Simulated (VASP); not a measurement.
The cell holds one KI (rock salt) (110) slab, with vacuum along c, ions free to move until forces fall under 0.03 eV/Å, no reconstruction beyond this cell, dipole correction on. Ionisation potential and electron affinity count from the cell's own band edges, surface states included.

Input:

```
CELL_PARAMETERS angstrom
      5.08281     0.00000     0.00000
      0.00000     7.18818     0.00000
      0.00000     0.00000    30.49917
ATOMIC_POSITIONS crystal
  K  0.00000 0.00000 0.29665
  K  0.50000 0.50000 0.37135
  K  0.00000 0.00000 0.45876
  K  0.50000 0.50000 0.54124
  K  0.00000 0.00000 0.62865
  K  0.50000 0.50000 0.70335
  I  0.50000 0.00000 0.37378
  I  0.00000 0.50000 0.29165
  I  0.50000 0.00000 0.54141
  I  0.00000 0.50000 0.45859
  I  0.50000 0.00000 0.70835
  I  0.00000 0.50000 0.62622
```

All values below come from PBE GGA, VASP's PBE PAW potentials (set 64) (plane waves; VASP 6.6.1). Run with 400 eV cut-off, 4×3×1 Γ-centred mesh, Gaussian smearing of 0.050 eV, potentials K_sv I.

Slab and bulk use different k-meshes, so the surface energy is good to a few per cent at best. Unless said otherwise, spin-orbit coupling is left out, though it shifts the bands of the heavy elements here.

### Question
Predict its surface energy, ionisation potential, electron affinity, band gap (on the k-mesh).

### Answer

```yaml
surface_energy: 0.17 J/m²
ionisation_potential: 5.31 eV
electron_affinity: 1.88 eV
band gap (on the k-mesh): 3.43 eV
```

The cell is a thin slab with vacuum, built from KI (rock salt): (110) face.
